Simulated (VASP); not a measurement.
# RuF2 (R-3m) in VASP: further runs, part 2 of 3

VASP 6.6.1. Earlier steps stand in the parts before.

### Step 4. Single point, PBEsol+U, collinear spin, random start

Input file INCAR:

```
PREC = Accurate
ENCUT = 520
EDIFF = 1E-6
ISMEAR = 0
SIGMA = 0.05
LREAL = False
LASPH = True
NELM = 80
ALGO = Normal
ISIF = 2
LWAVE = False
LCHARG = False
ISPIN = 2
MAGMOM = 0.28 0 0
LORBIT = 11
LMAXMIX = 4
LDAU = True
LDAUTYPE = 2
LDAUL = 2 -1
LDAUU = 8 0
LDAUJ = 0 0
LDAUPRINT = 1
GGA = PS
NBANDS = 25
```

Input file KPOINTS:

```
regular mesh
0
Gamma
  7 7 7
```

Input file POSCAR:

```
RuF2
1.0
    1.4766179400      0.8525257600      4.4643721500
   -1.4766179400      0.8525257600      4.4643721500
    0.0000000000     -1.7050515300      4.4643721500
Ru F
1 2
Direct
    0.0000000000      0.0000000000      0.0000000000
    0.2520000000      0.2520000000      0.2520000000
    0.7480000000      0.7480000000      0.7480000000
```

Potentials or basis: VASP PAW PBE potentials, release 64 (Ru_pv, F).

The run is started by

```
$ cat potpaw_PBE.64/Ru_pv/POTCAR potpaw_PBE.64/F/POTCAR > POTCAR
$ mpirun -np 1 vasp_std > vasp.out
```

OUTCAR:

```text
PREC = Accurate
   ENCUT = 520
   EDIFF = 1E-6
   ISMEAR = 0
   LREAL = False
   LASPH = True
   NELM = 80
   ISIF = 2
   ISPIN = 2
   LORBIT = 11
   GGA = PS

 ion  position               nearest neighbor table
   1  0.000  0.000  0.000-   3 2.02   2 2.02   3 2.02   3 2.02   2 2.02   2 2.02
   2  0.252  0.252  0.252-   1 2.02   1 2.02   1 2.02
   3  0.748  0.748  0.748-   1 2.02   1 2.02   1 2.02

  LATTYP: Found a trigonal (rhomboedric) cell.
 ALAT       =     4.7788931151
 COS(alpha) =     0.8090535270

  Lattice vectors:

 A1 = (   1.4766179400,   0.8525257600,   4.4643721500)
 A2 = (  -1.4766179400,   0.8525257600,   4.4643721500)
 A3 = (   0.0000000000,  -1.7050515300,   4.4643721500)

Analysis of symmetry for initial positions (statically):
=====================================================================
 Subroutine PRICEL returns:
 Original cell was already a primitive cell.

 Routine SETGRP: Setting up the symmetry group for a
 trigonal (rhombohedral) supercell.

 Subroutine GETGRP returns: Found 12 space group operations
 (whereof 12 operations were pure point group operations)
 out of a pool of 12 trial point group operations.

The static configuration has the point symmetry D_3d.

Analysis of symmetry for dynamics (positions and initial velocities):
=====================================================================
 Subroutine PRICEL returns:
 Original cell was already a primitive cell.

 Routine SETGRP: Setting up the symmetry group for a
 trigonal (rhombohedral) supercell.

 Subroutine GETGRP returns: Found 12 space group operations
 (whereof 12 operations were pure point group operations)
 out of a pool of 12 trial point group operations.

The dynamic configuration has the point symmetry D_3d.

Analysis of structural, dynamic, and magnetic symmetry:
=====================================================================
 Subroutine PRICEL returns:
 Original cell was already a primitive cell.

 Routine SETGRP: Setting up the symmetry group for a
 trigonal (rhombohedral) supercell.

 Subroutine GETGRP returns: Found 12 space group operations
 (whereof 12 operations were pure point group operations)
 out of a pool of 12 trial point group operations.

The overall configuration has the point symmetry D_3d.

 Subroutine INISYM returns: Found 12 space group operations
 (whereof 12 operations are pure point group operations),
 and found     1 'primitive' translations

----------------------------------------------------------------------------------------

                                     Primitive cell

  volume of cell :      33.7200
[... 134 lines left out ...]

 number of electron      28.0000000 magnetization      -0.0177044

 Free energy of the ion-electron system (eV)
  ---------------------------------------------------
  ext. energy  EPLUGINS =         0.00000000
  ---------------------------------------------------
  free energy    TOTEN  =        -7.21912489 eV

  energy without entropy =       -7.21912489  energy(sigma->0) =       -7.21912489

atom =   1  type =  1  l = 2

 onsite density matrix

spin component  1

  0.6768 -0.0000 -0.0000 -0.3578  0.0000
 -0.0000  0.4193 -0.0000  0.0000 -0.3578
 -0.0000 -0.0000  0.9316  0.0000 -0.0000
 -0.3578  0.0000  0.0000  0.4193  0.0000
  0.0000 -0.3578 -0.0000  0.0000  0.6768

spin component  2

  0.6772 -0.0000 -0.0000 -0.3576  0.0000
 -0.0000  0.4188 -0.0000  0.0000 -0.3576
 -0.0000 -0.0000  0.9316  0.0000 -0.0000
 -0.3576  0.0000  0.0000  0.4188  0.0000
  0.0000 -0.3576 -0.0000  0.0000  0.6772

 occupancies and eigenvectors

  o =  0.1678  v =  0.0000  0.0000  0.0000  0.0000  0.0000  0.0000  0.8185  0.0000  0.0000  0.5745      0.0000  0.0000  0.0000  0.0000  0.0000  0.0000  0.0000  0.0000  0.0000  0.0000
  o =  0.1678  v =  0.0000  0.0000  0.0000  0.0000  0.0000 -0.5745  0.0000  0.0000 -0.8185  0.0000      0.0000  0.0000  0.0000  0.0000  0.0000  0.0000  0.0000  0.0000  0.0000  0.0000
  o =  0.1678  v =  0.0000  0.8181  0.0000  0.0000  0.5751  0.0000  0.0000  0.0000  0.0000  0.0000      0.0000  0.0000  0.0000  0.0000  0.0000  0.0000  0.0000  0.0000  0.0000  0.0000
  o =  0.1678  v =  0.5751  0.0000  0.0000  0.8181 -0.0000  0.0000  0.0000  0.0000  0.0000  0.0000      0.0000  0.0000  0.0000  0.0000  0.0000  0.0000  0.0000  0.0000  0.0000  0.0000
  o =  0.9283  v =  0.0000  0.5751 -0.0000  0.0000 -0.8181  0.0000  0.0000  0.0000  0.0000  0.0000      0.0000  0.0000  0.0000  0.0000  0.0000  0.0000  0.0000  0.0000  0.0000  0.0000
  o =  0.9283  v = -0.8181  0.0000  0.0000  0.5751 -0.0000  0.0000  0.0000  0.0000  0.0000  0.0000      0.0000  0.0000  0.0000  0.0000  0.0000  0.0000  0.0000  0.0000  0.0000  0.0000
  o =  0.9283  v =  0.0000  0.0000  0.0000  0.0000  0.0000  0.0000 -0.5745  0.0000 -0.0000  0.8185      0.0000  0.0000  0.0000  0.0000  0.0000  0.0000  0.0000  0.0000  0.0000  0.0000
  o =  0.9283  v =  0.0000  0.0000  0.0000  0.0000  0.0000  0.8185  0.0000 -0.0000 -0.5745 -0.0000      0.0000  0.0000  0.0000  0.0000  0.0000  0.0000  0.0000  0.0000  0.0000  0.0000
  o =  0.9316  v =  0.0000  0.0000  0.0000  0.0000  0.0000 -0.0000  0.0000  1.0000  0.0000 -0.0000      0.0000  0.0000  0.0000  0.0000  0.0000  0.0000  0.0000  0.0000  0.0000  0.0000
  o =  0.9316  v =  0.0000 -0.0000 -1.0000  0.0000  0.0000  0.0000  0.0000  0.0000  0.0000  0.0000      0.0000  0.0000  0.0000  0.0000  0.0000  0.0000  0.0000  0.0000  0.0000  0.0000

 number of electron      27.9999999 magnetization      -0.0000147

 Free energy of the ion-electron system (eV)
  ---------------------------------------------------
  ext. energy  EPLUGINS =         0.00000000
  ---------------------------------------------------
  free energy    TOTEN  =       -11.40282863 eV

  energy without entropy =      -11.40282863  energy(sigma->0) =      -11.40282863

 E-fermi :   4.0418     XC(G=0): -11.4511

 val. band max:        3.7936439669   @ k =  -0.2857   0.1429   0.1429
 cond. band min:       8.4664978361   @ k =   0.0000   0.0000   0.0000
 fundamental gap:      4.6728538692
 Fermi energy:         4.0418378529

 spin component 1

 k-point     1 :       0.0000    0.0000    0.0000
  band No.  band energies     occupation
      1     -36.1126      1.00000
      2     -35.9989      1.00000
      3     -35.9989      1.00000
      4     -19.7100      1.00000
      5     -18.6995      1.00000
      6      -3.5972      1.00000
[... 1337 lines left out ...]
     24      26.2505      0.00000
     25      27.1425      0.00000

 [... further k-points ...]

------------------------ aborting loop because EDIFF is reached ----------------------------------------

  FORCE on cell =-STRESS in cart. coord.  units (eV):
  Direction    XX          YY          ZZ          XY          YZ          ZX
  --------------------------------------------------------------------------------------
  -------------------------------------------------------------------------------------
  Total        8.1549425      8.1549425      4.4889744      0.0000000     -0.0000000      0.0000000
  in kB      387.4754512    387.4754496    213.2899638      0.0000000     -0.0000002      0.0000000
  external PRESSURE =     329.4136215 kB  Pullay stress =       0.0000000 kB

 VOLUME and BASIS-vectors are now :
 -----------------------------------------------------------------------------
  energy-cutoff  :      520.00
  volume of cell :       33.72
      direct lattice vectors                 reciprocal lattice vectors
     1.476617940  0.852525760  4.464372150     0.338611625  0.195497513  0.074665221
    -1.476617940  0.852525760  4.464372150    -0.338611625  0.195497513  0.074665221
     0.000000000 -1.705051530  4.464372150     0.000000000 -0.390995026  0.074665221

 POSITION                                       TOTAL-FORCE (eV/Angst)
 -----------------------------------------------------------------------------------
      0.00000      0.00000      0.00000         0.000000      0.000000      0.000000
      0.00000     -0.00000      3.37507         0.000000      0.000000     -1.858432
      0.00000     -0.00000     10.01805         0.000000     -0.000000      1.858432
 -----------------------------------------------------------------------------------
    total drift:                               -0.000000      0.000000     -0.000000

  FREE ENERGIE OF THE ION-ELECTRON SYSTEM (eV)
  ---------------------------------------------------
  free  energy   TOTEN  =       -11.4028286336 eV

  energy  without entropy=      -11.4028286336  energy(sigma->0) =      -11.40282863

 total charge

# of ion       s       p       d       tot
------------------------------------------
    1        0.234   6.212   6.193  12.639
    2        1.733   4.393   0.000   6.126
    3        1.733   4.393   0.000   6.126
--------------------------------------------------
tot          3.700  14.998   6.193  24.892

 magnetization (x)

# of ion       s       p       d       tot
------------------------------------------
    1        0.000  -0.000   0.000   0.000
    2       -0.000  -0.000   0.000  -0.000
    3       -0.000  -0.000   0.000  -0.000
--------------------------------------------------
tot          0.000  -0.000   0.000  -0.000
```

stdout:

```text
POSCAR found type information on POSCAR RuF
 POSCAR found :  2 types and       3 ions
 scaLAPACK will be used
 -----------------------------------------------------------------------------
|                                                                             |
|                                                                             |
|     You enforced a specific xc type in the INCAR file but a different       |
|     I HOPE YOU KNOW WHAT YOU ARE DOING!                                     |
|                                                                             |
 -----------------------------------------------------------------------------

 LDA part: xc-table for (Slater+PW92), standard interpolation
 POSCAR, INCAR and KPOINTS ok, starting setup
 FFT: planning ... GRIDC
 FFT: planning ... GRID_SOFT
 FFT: planning ... GRID
 WAVECAR not read
 entering main loop
```

It took 88 s on 1 thread of AMD EPYC 9R45 (Zen 5), shared host; peak memory 0.24 GiB.

Results:

* Free energy: -11.4028 eV
* Pressure: 32.9 GPa
* Largest force: 1.858 eV/Å
* Band gap on the k mesh: 4.67 eV, indirect (least direct gap 4.72 eV)
* Net moment: 0.00 μB per cell
* Valence electrons inside the program's atomic spheres: Ru 12.64; F 6.13

Forces on the atoms (eV/Å):
```
Ru   0.000  0.000  0.000
F    0.000  0.000 -1.858
F    0.000  0.000  1.858
```

Stress tensor (GPa, compression positive):
```
38.75  0.00  0.00
 0.00 38.75  0.00
 0.00  0.00 21.33
```

Eigenvalues of the final occupation matrices:
```csv
site,spin,trace,eigenvalues
site 1 d,1,3.12,0.17 0.17 0.93 0.93 0.93
site 1 d,2,3.12,0.17 0.17 0.93 0.93 0.93
```

Caveat: the pressure on the cell as given is tens of GPa; the PAW data sets were made with another functional, which shifts forces and pressure a little; an odd mesh through Γ misses points on the zone boundary, where band edges often lie.

### Step 5. Single point, PBEsol+U, collinear spin, ferromagnetic start

Input file INCAR:

```
SYSTEM = RuF2
ALGO = Normal ; EDIFF = 1E-6
ENCUT = 520 ; GGA = PS
ISIF = 2 ; ISMEAR = 0
ISPIN = 2 ; LASPH = .TRUE.
LCHARG = .FALSE. ; LDAU = .TRUE.
LDAUJ = 0 0 ; LDAUL = 2 -1
LDAUPRINT = 1 ; LDAUTYPE = 2
LDAUU = 8 0 ; LMAXMIX = 4
LORBIT = 11 ; LREAL = .FALSE.
LWAVE = .FALSE. ; MAGMOM = 1 0 0
NELM = 80 ; NUPDOWN = 0
PREC = Accurate ; SIGMA = 0.05
```

Input file KPOINTS:

```
k-points
0
G
  7 7 7
  0 0 0
```

POSCAR is that of step 4.

Potentials or basis: VASP PAW PBE potentials, release 64 (Ru_pv, F).

The run is started by

```
$ cat potpaw_PBE.64/Ru_pv/POTCAR potpaw_PBE.64/F/POTCAR > POTCAR
$ mpirun -np 1 vasp_std > vasp.out
```

OUTCAR:

```text
SYSTEM = RuF2
   EDIFF = 1E-6
   ENCUT = 520
   GGA = PS
   ISIF = 2
   ISMEAR = 0
   ISPIN = 2
   LASPH = .TRUE.
   LORBIT = 11
   LREAL = .FALSE.
   NELM = 80
   NUPDOWN = 0
   PREC = Accurate

 ion  position               nearest neighbor table
   1  0.000  0.000  0.000-   3 2.02   2 2.02   3 2.02   3 2.02   2 2.02   2 2.02
   2  0.252  0.252  0.252-   1 2.02   1 2.02   1 2.02
   3  0.748  0.748  0.748-   1 2.02   1 2.02   1 2.02

  LATTYP: Found a trigonal (rhomboedric) cell.
 ALAT       =     4.7788931151
 COS(alpha) =     0.8090535270

[... 1330 lines left out ...]
  energy-cutoff  :      520.00
  volume of cell :       33.72
      direct lattice vectors                 reciprocal lattice vectors
     1.476617940  0.852525760  4.464372150     0.338611625  0.195497513  0.074665221
    -1.476617940  0.852525760  4.464372150    -0.338611625  0.195497513  0.074665221
     0.000000000 -1.705051530  4.464372150     0.000000000 -0.390995026  0.074665221

 POSITION                                       TOTAL-FORCE (eV/Angst)
 -----------------------------------------------------------------------------------
      0.00000      0.00000      0.00000         0.000000     -0.000000     -0.000000
      0.00000     -0.00000      3.37507         0.000000      0.000000     -1.857925
      0.00000     -0.00000     10.01805         0.000000     -0.000000      1.857925
 -----------------------------------------------------------------------------------
    total drift:                               -0.000000     -0.000000     -0.000000

  FREE ENERGIE OF THE ION-ELECTRON SYSTEM (eV)
  ---------------------------------------------------
  free  energy   TOTEN  =       -11.4028292918 eV

  energy  without entropy=      -11.4028292918  energy(sigma->0) =      -11.40282929

 total charge

# of ion       s       p       d       tot
------------------------------------------
    1        0.234   6.212   6.193  12.639
    2        1.733   4.393   0.000   6.126
    3        1.733   4.393   0.000   6.126
--------------------------------------------------
tot          3.700  14.998   6.193  24.892

 magnetization (x)

# of ion       s       p       d       tot
------------------------------------------
    1       -0.000  -0.000   0.000   0.000
    2       -0.000  -0.000   0.000  -0.000
    3       -0.000  -0.000   0.000  -0.000
--------------------------------------------------
tot         -0.000  -0.000   0.000  -0.000
```

Run time: 85 s. Hardware: 1 thread of AMD EPYC 9R45 (Zen 5), shared host; peak memory 0.23 GiB.

What came out:

| Quantity | Value |
| --- | --- |
| Free energy | -11.4028 eV |
| Pressure | 32.9 GPa |
| Largest force | 1.858 eV/Å |
| Net moment | 0.00 μB per cell |
| Valence electrons inside the program's atomic spheres | Ru 12.64; F 6.13 |

Forces on the atoms (eV/Å):
```
Ru   0.000  0.000  0.000
F    0.000  0.000 -1.858
F    0.000  0.000  1.858
```

Eigenvalues of the final occupation matrices:
```tsv
site	spin	trace	eigenvalues
site 1 d	1	3.12	0.17 0.17 0.93 0.93 0.93
site 1 d	2	3.12	0.17 0.17 0.93 0.93 0.93
```

Caveat: the pressure on the cell as given is tens of GPa; the PAW data sets were made with another functional, which shifts forces and pressure a little; the total moment is fixed, so each spin has its own Fermi level.

(Part 2 of 3 ends here.)
